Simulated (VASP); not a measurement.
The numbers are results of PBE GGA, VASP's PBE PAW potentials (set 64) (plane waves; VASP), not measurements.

A VASP calculation is set up with these files.

**POSCAR**
```
VN(110) slab
1.0
  2.9133829971   0.0000000000   0.0000000000
  0.0000000000   4.1201458512   0.0000000000
  0.0000000000   0.0000000000  26.5815966667
V N
8 8
Direct
  0.0000000000   0.0000000000   0.3162067140
  0.5000000000   0.5000000000   0.3543086381
  0.0000000000   0.0000000000   0.4220303415
  0.5000000000   0.5000000000   0.4675966261
  0.0000000000   0.0000000000   0.5324033739
  0.5000000000   0.5000000000   0.5779696585
  0.0000000000   0.0000000000   0.6456913619
  0.5000000000   0.5000000000   0.6837932860
  0.5000000000   0.0000000000   0.3632516046
  0.0000000000   0.5000000000   0.3047981017
  0.5000000000   0.0000000000   0.4747702987
  0.0000000000   0.5000000000   0.4141100790
  0.5000000000   0.0000000000   0.5858899210
  0.0000000000   0.5000000000   0.5252297013
  0.5000000000   0.0000000000   0.6952018983
  0.0000000000   0.5000000000   0.6367483954
```

File KPOINTS:
```
K-points
0
Gamma
  9 7 1
0 0 0
```

### INCAR
```
# general
SYSTEM   =  VN(110) slab
PREC     =  Normal
ENCUT    =  450
LREAL    =  F   # projection in real space or not
LASPH    =  T

# electronic loop
EDIFF    =  1E-6   # SCF stop (eV)
NELM     =  100   # most electronic steps
NELMIN   =  4
ALGO     =  Normal   # blocked Davidson
LMAXMIX  =  4   # l cut-off of mixed one-centre charges

# smearing
ISMEAR   =  1   # Methfessel-Paxton
SIGMA    =  0.1   # width (eV)

# functional
GGA      =  PE

# output
LWAVE    =  F
LCHARG   =  F
LORBIT   =  11   # lm-projected
LVHAR    =  T

# other
LDIPOL   =  T
IDIPOL   =  3
DIPOL    =  0.5 0.5 0.5
```

POTCAR, in this order: V_sv N (PBE.64 set). Program: vasp_std. Read from the step before: WAVECAR.

The run wrote:

### OUTCAR
```
 ion  position               nearest neighbor table
   1  0.000  0.000  0.316-   9 1.92   9 1.92  10 2.08  10 2.08   2 2.72   2 2.72   2 2.72   2 2.72
                             3 2.81
   2  0.500  0.500  0.354-  10 1.96  10 1.96   9 2.07   9 2.07  12 2.16  12 2.16   1 2.72   1 2.72
                             1 2.72   1 2.72
   3  0.000  0.000  0.422-  11 2.02  11 2.02  12 2.07  12 2.07   9 2.14   9 2.14   4 2.80   4 2.80
                             4 2.80   4 2.80   1 2.81
   4  0.500  0.500  0.468-  12 2.04  12 2.04  11 2.07  11 2.07  14 2.11  14 2.11   3 2.80   3 2.80
                             3 2.80   3 2.80
   5  0.000  0.000  0.532-  13 2.04  13 2.04  14 2.07  14 2.07  11 2.11  11 2.11   6 2.80   6 2.80
                             6 2.80   6 2.80
   6  0.500  0.500  0.578-  14 2.02  14 2.02  13 2.07  13 2.07  16 2.14  16 2.14   5 2.80   5 2.80
                             5 2.80   5 2.80   8 2.81
   7  0.000  0.000  0.646-  15 1.96  15 1.96  16 2.07  16 2.07  13 2.16  13 2.16   8 2.72   8 2.72
                             8 2.72   8 2.72
   8  0.500  0.500  0.684-  16 1.92  16 1.92  15 2.08  15 2.08   7 2.72   7 2.72   7 2.72   7 2.72
                             6 2.81
   9  0.500  0.000  0.363-   1 1.92   1 1.92   2 2.07   2 2.07   3 2.14   3 2.14
  10  0.000  0.500  0.305-   2 1.96   2 1.96   1 2.08   1 2.08
  11  0.500  0.000  0.475-   3 2.02   3 2.02   4 2.07   4 2.07   5 2.11   5 2.11
  12  0.000  0.500  0.414-   4 2.04   4 2.04   3 2.07   3 2.07   2 2.16   2 2.16
  13  0.500  0.000  0.586-   5 2.04   5 2.04   6 2.07   6 2.07   7 2.16   7 2.16
  14  0.000  0.500  0.525-   6 2.02   6 2.02   5 2.07   5 2.07   4 2.11   4 2.11
  15  0.500  0.000  0.695-   7 1.96   7 1.96   8 2.08   8 2.08
  16  0.000  0.500  0.637-   8 1.92   8 1.92   7 2.07   7 2.07   6 2.14   6 2.14
...
```

File OSZICAR:
```
       N       E                     dE             d eps       ncg     rms          rms(c)
DAV:   1    -0.151724229602E+03   -0.15172E+03   -0.52272E-04  4632   0.957E-02    0.116E-01
DAV:   2    -0.151728718209E+03   -0.44886E-02   -0.23948E-02  4560   0.651E-01    0.762E-01
DAV:   3    -0.151724173037E+03    0.45452E-02   -0.18229E-02  4616   0.628E-01    0.132E-01
DAV:   4    -0.151724123177E+03    0.49860E-04   -0.91561E-04  4436   0.147E-01    0.171E-02
DAV:   5    -0.151724129299E+03   -0.61215E-05   -0.68064E-05  4672   0.454E-02    0.234E-02
DAV:   6    -0.151724125894E+03    0.34044E-05   -0.20597E-05  4122   0.308E-02    0.508E-03
DAV:   7    -0.151724125757E+03    0.13742E-06   -0.10563E-06  2496   0.645E-03
   1 F= -.15172413E+03 E0= -.15172585E+03  d E =0.517117E-02
```

OUTCAR:
```
------------------------ aborting loop because EDIFF is reached ----------------------------------------
  FORCE on cell =-STRESS in cart. coord.  units (eV):
  Direction    XX          YY          ZZ          XY          YZ          ZX
  --------------------------------------------------------------------------------------
  Total        1.8651905    -19.4513081     -1.1778278      0.0000000      0.0000000      0.0000000
  in kB        9.3657496    -97.6715678     -5.9142699      0.0000000      0.0000000      0.0000000
  external PRESSURE =     -31.4066960 kB  Pullay stress =       0.0000000 kB
  volume of cell :      319.07
      direct lattice vectors                 reciprocal lattice vectors
     2.913382997  0.000000000  0.000000000     0.343243577  0.000000000  0.000000000
     0.000000000  4.120145851  0.000000000     0.000000000  0.242709854  0.000000000
     0.000000000  0.000000000 26.581596667     0.000000000  0.000000000  0.037620013
 POSITION                                       TOTAL-FORCE (eV/Angst)
 -----------------------------------------------------------------------------------
      0.00000      0.00000      8.40528         0.000000      0.000000     -0.005462
      1.45669      2.06007      9.41809         0.000000      0.000000     -0.017291
      0.00000      0.00000     11.21824         0.000000      0.000000     -0.013241
      1.45669      2.06007     12.42946         0.000000      0.000000      0.036990
      0.00000      0.00000     14.15213         0.000000      0.000000     -0.036990
      1.45669      2.06007     15.36336         0.000000      0.000000      0.013241
      0.00000      0.00000     17.16351         0.000000      0.000000      0.017291
      1.45669      2.06007     18.17632         0.000000      0.000000      0.005462
      1.45669      0.00000      9.65581         0.000000      0.000000     -0.013548
      0.00000      2.06007      8.10202         0.000000      0.000000     -0.017021
      1.45669      0.00000     12.62015         0.000000      0.000000      0.020989
      0.00000      2.06007     11.00771         0.000000      0.000000     -0.034934
      1.45669      0.00000     15.57389         0.000000      0.000000      0.034934
      0.00000      2.06007     13.96144         0.000000      0.000000     -0.020989
      1.45669      0.00000     18.47958         0.000000      0.000000      0.017021
      0.00000      2.06007     16.92579         0.000000      0.000000      0.013548
 -----------------------------------------------------------------------------------
    total drift:                                0.000000      0.000000      0.000000
  FREE ENERGIE OF THE ION-ELECTRON SYSTEM (eV)
  ---------------------------------------------------
  free  energy   TOTEN  =      -151.7241257568 eV

  energy  without entropy=     -151.7292969257  energy(sigma->0) =     -151.72584948

 total charge

# of ion       s       p       d       tot
------------------------------------------
    1        2.249   6.242   3.217  11.707
    2        2.258   6.294   3.144  11.696
    3        2.237   6.272   3.152  11.661
    4        2.238   6.273   3.140  11.651
    5        2.238   6.273   3.140  11.651
    6        2.237   6.272   3.152  11.661
    7        2.258   6.294   3.144  11.696
    8        2.249   6.242   3.217  11.707
    9        1.260   2.497   0.000   3.757
   10        1.274   2.374   0.000   3.649
   11        1.252   2.491   0.000   3.743
   12        1.252   2.479   0.000   3.732
   13        1.252   2.479   0.000   3.732
   14        1.252   2.491   0.000   3.743
   15        1.274   2.374   0.000   3.649
   16        1.260   2.497   0.000   3.757
--------------------------------------------------
tot         28.041  69.843  25.304 123.189
```
(Selected blocks of OUTCAR.)

### OUTCAR
```
 val. band max:        2.8726893396   @ k =   0.1111   0.0000   0.0000

 cond. band min:       2.8794188503   @ k =   0.4444   0.0000   0.0000


 Fermi energy:         2.8784674607

 k-point     1 :       0.0000    0.0000    0.0000
  band No.  band energies     occupation
      1     -62.4011      2.00000
      2     -62.3776      2.00000
      3     -62.3162      2.00000
      4     -62.3120      2.00000
      5     -62.3026      2.00000
      6     -62.3021      2.00000
      7     -61.9628      2.00000
      8     -61.9628      2.00000
      9     -36.4033      2.00000
     10     -36.3625      2.00000
     11     -36.3527      2.00000
     12     -36.3399      2.00000
     13     -36.2914      2.00000
     14     -36.2654      2.00000
     15     -36.2418      2.00000
     16     -36.2318      2.00000
     17     -36.2298      2.00000
     18     -36.2285      2.00000
     19     -36.1955      2.00000
     20     -36.1336      2.00000
     21     -36.1070      2.00000
     22     -36.1015      2.00000
     23     -36.0764      2.00000
     24     -36.0722      2.00000
     25     -36.0448      2.00000
     26     -35.9989      2.00000
     27     -35.8727      2.00000
     28     -35.8707      2.00000
     29     -35.7345      2.00000
     30     -35.7345      2.00000
     31     -35.7272      2.00000
     32     -35.7272      2.00000
     33     -14.6817      2.00000
     34     -14.2207      2.00000
     35     -13.5741      2.00000
     36     -12.9168      2.00000
     37     -12.6935      2.00000
     38     -12.6619      2.00000
     39     -11.8825      2.00000
     40     -11.8539      2.00000
     41      -4.5685      2.00000
     42      -3.9156      2.00000
     43      -3.7758      2.00000
     44      -3.6058      2.00000
     45      -3.6019      2.00000
     46      -3.4841      2.00000
     47      -2.7976      2.00000
     48      -2.7964      2.00000
     49      -2.4864      2.00000
     50      -2.4339      2.00000
     51      -2.0870      2.00000
...
```

This is a static run at fixed positions and cell: its electronic loop converged, and forces of up to 0.037 eV/Å remain. The slab is a metal: the "val. band max" and "cond. band min" are only the levels on this k-mesh next to the Fermi energy, not the edges of a gap.  At this cut-off the stress carries a Pulay error, which pulls relaxed volumes low.

The cell is a thin slab with vacuum, built from VN (rock salt, which distorts at low temperature): (110) face. The run is not spin-polarised, so no magnetic state was tried.
